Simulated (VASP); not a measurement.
NbTe in VASP: convergence with ENAUG

Input of the first run (ENAUG 300); the others differ in this setting and in those tied to it:

File INCAR:

```
ALGO     = Fast           # electronic algorithm
EDIFF    = 1E-6           # SCF threshold, eV
ENAUG    = 300          
ENCUT    = 500            # plane-wave cutoff, eV
GGA      = PE             # functional
ISIF     = 2              # what is computed and relaxed
ISMEAR   = 0              # smearing method
LASPH    = T              # aspherical terms in the spheres
LCHARG   = F              # write CHGCAR
LREAL    = F              # projectors in reciprocal space
LWAVE    = F              # write WAVECAR
NELM     = 100            # most SCF steps
PREC     = Medium         # precision mode
SIGMA    = 0.02           # smearing width, eV
```

Contents of KPOINTS:

```
k-points
0
Gamma
  6 6 6
```

Contents of POSCAR:

```
NbTe
1.0
    3.4257000000      0.0000000000      0.0000000000
    0.0000000000      3.4257000000      0.0000000000
    0.0000000000      0.0000000000      3.4257000000
Nb Te
1 1
Direct
    0.5000030000      0.5022340000      0.5023830000
   -0.0033900000     -0.0037380000     -0.0038680000
```

Potentials or basis: VASP PAW PBE potentials, release 64 (Nb_pv, Te).

Run with:

```console
$ cat potpaw_PBE.64/Nb_pv/POTCAR potpaw_PBE.64/Te/POTCAR > POTCAR
$ mpirun -np 1 vasp_std > vasp.out
```

The cell isn't the ideal one: atoms moved at random, drawn with an rms of 0.02 Å.

The cell was built by a generator and needn't be a form met in nature.

Hardware: 1 thread of Intel(R) Xeon(R) Platinum 8559C (Emerald Rapids), with other jobs on the host.

```
ENAUG  energy less the tightest run, at zero smearing (meV/atom)  SCF cycles  CPU time (s)  peak memory (GiB)
  300                                                      -0.17          15            21               0.15
  400                                                      -0.06          15            30               0.15
  500                                                      -0.06          15            29               0.15
  700                                                       0.00          15            28               0.16
  900                                                       0.01          15            25               0.16
 1200                                                       0.00          15            26               0.16
 1600                                                       0.00          15            20               0.18
```

Against the tightest run, the energy stays within 1 meV/atom from 300 on. The tightest run that finished is the yardstick and may itself not be fully converged.

Spin-orbit coupling is left out, which matters for the levels of Te.
